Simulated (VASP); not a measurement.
Computed with PBE GGA, VASP's PBE PAW potentials (set 64) (plane waves; VASP 6.6.1).

Input for VASP

File KPOINTS:
```
kpoints
0
gamma
  7 7 2
```

**INCAR**
```
PREC  =  Accurate
LREAL  =  F   # projection in real space or not
NELM  =  100   # most electronic steps
LMAXMIX  =  4   # l cut-off of mixed one-centre charges
ISMEAR  =  0   # Gaussian
ISIF  =  2   # forces and stress, cell fixed
ALGO  =  Normal   # blocked Davidson
EDIFF  =  1E-6
SIGMA  =  0.01   # width (eV)
GGA  =  PE
LCHARG  =  F
ENCUT  =  300   # plane-wave cut-off (eV)
SYSTEM  =  Te2Mo
LASPH  =  T   # aspherical one-centre terms
LWAVE  =  F
```

**POSCAR**
```
Te2Mo
1
    3.5011120000     0.0000000000     0.0000000000
   -1.7505560000     3.0320510000     0.0000000000
    0.0000000000     0.0000000000    14.3826550000
Te Mo
4 2
Direct
  0.3333330000   0.6666670000   0.6278200000
  0.6666670000   0.3333330000   0.3721800000
  0.6666670000   0.3333330000   0.1278200000
  0.3333330000   0.6666670000   0.8721800000
  0.3333330000   0.6666670000   0.2500000000
  0.6666670000   0.3333330000   0.7500000000
```

POTCAR, in this order: Te Mo_sv (PBE.64 set). Program: vasp_std.

At this cut-off the stress carries a Pulay error, which pulls relaxed volumes low.

Question: Predict the energy per atom (σ→0), pressure, largest force.

Answer: 
| Item | Value |
|---|---|
| energy per atom (σ→0) | -5.978 eV/atom |
| pressure | 63.4 kbar |
| largest force | 1.045 eV/Å |

**OSZICAR**
```
...
DAV:   9    -0.358730263924E+02   -0.14355E-02   -0.26272E-01  1282   0.224E+00    0.120E+00
DAV:  10    -0.358676821312E+02    0.53443E-02   -0.37431E-02  1283   0.100E+00    0.285E-01
DAV:  11    -0.358680275192E+02   -0.34539E-03   -0.20131E-03  1277   0.220E-01    0.231E-01
DAV:  12    -0.358679577333E+02    0.69786E-04   -0.38937E-04  1177   0.868E-02    0.927E-02
DAV:  13    -0.358679461320E+02    0.11601E-04   -0.43788E-05  1182   0.345E-02    0.794E-02
DAV:  14    -0.358679450762E+02    0.10557E-05   -0.23620E-05  1169   0.212E-02    0.337E-02
DAV:  15    -0.358679444784E+02    0.59781E-06   -0.18994E-06   838   0.720E-03
   1 F= -.35867944E+02 E0= -.35867944E+02  d E =-.237638-172
```

The structure is a computed database's Te2Mo entry (the layered P6_3/mmc phase) with its cell scaled on purpose; how that phase stands against other phases isn't given here. Neither cell nor atoms were relaxed after the scaling, so the large pressure and forces show a compressed crystal, not MoTe2 at rest. The run is one of a series of settings (KPOINTS 7×7×2 Γ-centred mesh against the base run), some of them coarse on purpose.
